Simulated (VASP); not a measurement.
Here is the system:

```
V
1.0
   -1.48909     1.48909     1.48909
    1.48909    -1.48909     1.48909
    1.48909     1.48909    -1.48909
V
1
Direct
  0.00000   0.00000   0.00000
```

All values below come from r2SCAN meta-GGA, VASP's PBE PAW potentials (set 64) (plane waves; VASP 6.6.1). Run with 480 eV cut-off, 20×20×20 Γ-centred mesh, first-order Methfessel-Paxton smearing of 0.10 eV, potentials V_sv.

Stress in GPa, positive for a compressed cell; the cube axes lie along x, y and z, and the ions stay on their sites.

```tsv
strain	σxx	σyy	σzz
none	1.27	1.27	1.27
εzz = +0.5 %	0.53	0.53	-0.20
εzz = -0.5 %	2.03	2.03	2.80
εzz = +1.0 %	-0.19	-0.19	-1.63
εzz = -1.0 %	2.81	2.81	4.37
εzz = +1.5 %	-0.89	-0.89	-3.01
εzz = -1.5 %	3.62	3.62	5.98
εzz = +2.0 %	-1.59	-1.59	-4.33
εzz = -2.0 %	4.46	4.46	7.61
```

Fit C11 and C12 to these rows, and predict the stress for εzz = +2.5 %.

Least squares on Δσ_i = −C11 ε_i − C12 (ε_j + ε_k) over all components shown gives C11 = 299 GPa and C12 = 151 GPa, and so σxx, σyy, σzz = -2.50, -2.50, -6.21 GPa. The run gave -2.28, -2.28, -5.60 GPa; the difference holds the non-linear terms and numerical noise.

Left out are shears, moved atoms, failed runs and, from the fit, strains over 2.5 %.

The compound is V in the bcc structure. The run is not spin-polarised, so no magnetic state was tried.
